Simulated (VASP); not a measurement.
These are PBEsol GGA with spin-orbit coupling, VASP's PBE PAW potentials (set 64) (plane waves; VASP) values and carry that method's errors.

The input files of a VASP run:

File POSCAR:
```
MoS2
1
    1.5800000000    -2.7366400000     0.0000000000
    1.5800000000     2.7366400000     0.0000000000
    0.0000000000     0.0000000000    12.3000000000
Mo S
2 4
Direct
  0.3403410000   0.6933440000   0.2524090000
  0.6448400000   0.3254460000   0.7457370000
  0.3583820000   0.6632490000   0.8786400000
  0.6826850000   0.3316210000   0.3837000000
  0.6813240000   0.3472080000   0.1215150000
  0.2924280000   0.6391320000   0.6179980000
```

**KPOINTS**
```
Automatic mesh
0
Gamma
5 5 1
0 0 0
```

**INCAR**
```
SYSTEM = MoS2
PREC = Accurate
ENCUT = 300
EDIFF = 1E-6
NELM = 100
ALGO = Normal
LREAL = .FALSE.
LASPH = .TRUE.
ISMEAR = -1
SIGMA = 0.02
GGA = PS
LMAXMIX = 4
LWAVE = .FALSE.
LCHARG = .FALSE.
ISIF = 2
LSORBIT = .TRUE.
LNONCOLLINEAR = .TRUE.
MAGMOM = 0.0 0.0 0.0 0.0 0.0 0.0 0.0 0.0 0.0 0.0 0.0 0.0 0.0 0.0 0.0 0.0 0.0 0.0
GGA_COMPAT = .FALSE.
LORBIT = 11
```

POTCAR, in this order: Mo_sv S (PBE.64 set). Program: vasp_ncl.

Output

OSZICAR:
```
       N       E                     dE             d eps       ncg     rms          rms(c)
DAV:   1     0.340286375153E+03    0.34029E+03   -0.22421E+04  3700   0.105E+03
DAV:   2    -0.271549669020E+02   -0.36744E+03   -0.35684E+03  3846   0.327E+02
DAV:   3    -0.491377681735E+02   -0.21983E+02   -0.21761E+02  3806   0.707E+01
DAV:   4    -0.497618756287E+02   -0.62411E+00   -0.62029E+00  3888   0.116E+01
DAV:   5    -0.497803227145E+02   -0.18447E-01   -0.18417E-01  3940   0.185E+00    0.332E+01
DAV:   6    -0.476487450607E+02    0.21316E+01   -0.22692E+01  3522   0.253E+01    0.129E+01
DAV:   7    -0.471710959777E+02    0.47765E+00   -0.11540E+01  3468   0.168E+01    0.787E+00
DAV:   8    -0.467561821361E+02    0.41491E+00   -0.17904E+00  3834   0.723E+00    0.312E+00
DAV:   9    -0.467692589570E+02   -0.13077E-01   -0.24851E-01  4092   0.220E+00    0.132E+00
DAV:  10    -0.467579882410E+02    0.11271E-01   -0.67468E-02  3762   0.143E+00    0.406E-01
DAV:  11    -0.467581784770E+02   -0.19024E-03   -0.40970E-03  4198   0.335E-01    0.294E-01
DAV:  12    -0.467580061679E+02    0.17231E-03   -0.75291E-04  3834   0.136E-01    0.105E-01
DAV:  13    -0.467579813921E+02    0.24776E-04   -0.97787E-05  3986   0.550E-02    0.570E-02
DAV:  14    -0.467579797046E+02    0.16876E-05   -0.26469E-05  3986   0.272E-02    0.368E-02
DAV:  15    -0.467579806737E+02   -0.96915E-06   -0.20133E-06  3290   0.757E-03
   1 F= -.46757981E+02 E0= -.46757981E+02  d E =-.207019E-09  mag=    -0.0000     0.0000     0.0000
```

**OUTCAR**
```
------------------------ aborting loop because EDIFF is reached ----------------------------------------
  FORCE on cell =-STRESS in cart. coord.  units (eV):
  Direction    XX          YY          ZZ          XY          YZ          ZX
  --------------------------------------------------------------------------------------
  Total       -2.9279075     -3.2302976     -5.1053288      0.0181892      1.9771298     -1.2635477
  in kB      -44.1019785    -48.6567675    -76.8996630      0.2739771     29.7807678    -19.0323481
  external PRESSURE =     -56.5528030 kB  Pullay stress =       0.0000000 kB
  volume of cell :      106.37
      direct lattice vectors                 reciprocal lattice vectors
     1.580000000 -2.736640000  0.000000000     0.316455696 -0.182705800  0.000000000
     1.580000000  2.736640000  0.000000000     0.316455696  0.182705800  0.000000000
     0.000000000  0.000000000 12.300000000     0.000000000  0.000000000  0.081300813
 POSITION                                       TOTAL-FORCE (eV/Angst)
 -----------------------------------------------------------------------------------
      1.63322      0.96604      3.10463        -0.369745     -1.366646     -0.031005
      1.53305     -0.87407      9.17257         0.010735     -0.966386      0.738757
      1.61418      0.83431     10.80727        -0.521837      0.954056     -1.164679
      1.60260     -0.96074      4.71951         0.271468      0.850538     -1.056445
      1.62508     -0.91436      1.49463         0.067441      0.519697      1.028904
      1.47186      0.94880      7.60138         0.541937      0.008742      0.484469
 -----------------------------------------------------------------------------------
    total drift:                                0.000083      0.001166     -0.001422
  FREE ENERGIE OF THE ION-ELECTRON SYSTEM (eV)
  ---------------------------------------------------
  free  energy   TOTEN  =       -46.7579806737 eV

  energy  without entropy=      -46.7579806735  energy(sigma->0) =      -46.75798067

 total charge

# of ion       s       p       d       tot
------------------------------------------
    1        2.286   6.210   3.904  12.400
    2        2.289   6.214   3.918  12.421
    3        1.361   2.295   0.000   3.657
    4        1.361   2.302   0.000   3.663
    5        1.359   2.304   0.000   3.664
    6        1.359   2.320   0.000   3.679
--------------------------------------------------
tot         10.015  21.646   7.822  39.483

 magnetization (x)

# of ion       s       p       d       tot
------------------------------------------
    1       -0.000  -0.000  -0.000  -0.000
    2        0.000   0.000   0.000   0.000
    3       -0.000  -0.000   0.000  -0.000
    4       -0.000  -0.000   0.000  -0.000
    5        0.000   0.000   0.000   0.000
    6       -0.000  -0.000   0.000  -0.000
--------------------------------------------------
tot         -0.000  -0.000   0.000  -0.000

 magnetization (y)

# of ion       s       p       d       tot
------------------------------------------
    1       -0.000  -0.000  -0.000  -0.000
    2        0.000   0.000   0.000   0.000
    3       -0.000  -0.000   0.000  -0.000
    4        0.000   0.000   0.000   0.000
    5        0.000   0.000   0.000   0.000
    6       -0.000  -0.000   0.000  -0.000
--------------------------------------------------
tot          0.000   0.000  -0.000  -0.000

 magnetization (z)

# of ion       s       p       d       tot
------------------------------------------
    1       -0.000  -0.000  -0.000  -0.000
    2       -0.000  -0.000  -0.000  -0.000
    3        0.000   0.000   0.000   0.000
    4        0.000   0.000   0.000   0.000
    5        0.000   0.000   0.000   0.000
    6        0.000   0.000   0.000   0.000
--------------------------------------------------
tot          0.000   0.000  -0.000  -0.000

 Ion:    1  E_soc:     -0.1923622

 Ion:    2  E_soc:     -0.1923332

 Ion:    3  E_soc:     -0.0023168

 Ion:    4  E_soc:     -0.0023052

 Ion:    5  E_soc:     -0.0022959

 Ion:    6  E_soc:     -0.0022775
```
(Selected blocks of OUTCAR.)

At this cut-off the stress carries a Pulay error, which pulls relaxed volumes low.

The structure is 2H MoS2 with its atoms displaced at random from their ideal sites, which leaves no symmetry (P1) and causes the large forces. The cell was not relaxed at this level. The k-mesh is coarse (spacing up to 0.51 per Å, 2π included), so the numbers may not be converged in it. The run is one of a series of settings (GGA_COMPAT = .FALSE., LNONCOLLINEAR = .TRUE., LSORBIT = .TRUE., MAGMOM = 0.0 0.0 0.0 0.0 0.0 0.0 0.0 0.0 0.0 0.0 0.0 0.0 0.0 0.0 0.0 0.0 0.0 0.0, program vasp_ncl against the base run), some of them coarse on purpose.
